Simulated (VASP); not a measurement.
Level of theory: PBE GGA, VASP's PBE PAW potentials (set 64) (plane waves; VASP).

Input for VASP

### POSCAR
```
BeO
1
    2.7209530000     0.0000000000     0.0000000000
   -1.3604770000     2.3564150000     0.0000000000
    0.0000000000     0.0000000000     4.4193430000
Be O
2 2
Direct
  0.3333330000   0.6666670000   0.0001600000
  0.6666670000   0.3333330000   0.5001600000
  0.3333330000   0.6666670000   0.3773400000
  0.6666670000   0.3333330000   0.8773400000
```

KPOINTS:
```
K-points
0
Gamma
 7 7 4
```

**INCAR**
```
SYSTEM = BeO
PREC = Accurate; ENCUT = 460; LREAL = F
LASPH = T
EDIFF = 1E-6; NELM = 100; ALGO = Normal
ISMEAR = 0; SIGMA = 0.01
GGA = PE
ISIF = 2
LWAVE = F; LCHARG = F
```

POTCAR, in this order: Be O (PBE.64 set). Program: vasp_std.

Task: What will the output report for the number of irreducible k-points (NKPTS), largest plane-wave count, number of space-group operations, FFT grid (NGX, NGY, NGZ)?

Result: 
```json
{
  "number of irreducible k-points (NKPTS)": "24",
  "largest_plane_wave_count": "655",
  "number_of_space_group_operations": "12",
  "FFT grid (NGX, NGY, NGZ)": "20 × 20 × 32"
}
```

The structure comes from a computed database's BeO entry; how it stands against other phases isn't given here. The cell was not relaxed at this level. The run is one of a series of settings (ENCUT = 460 against the base run), some of them coarse on purpose.
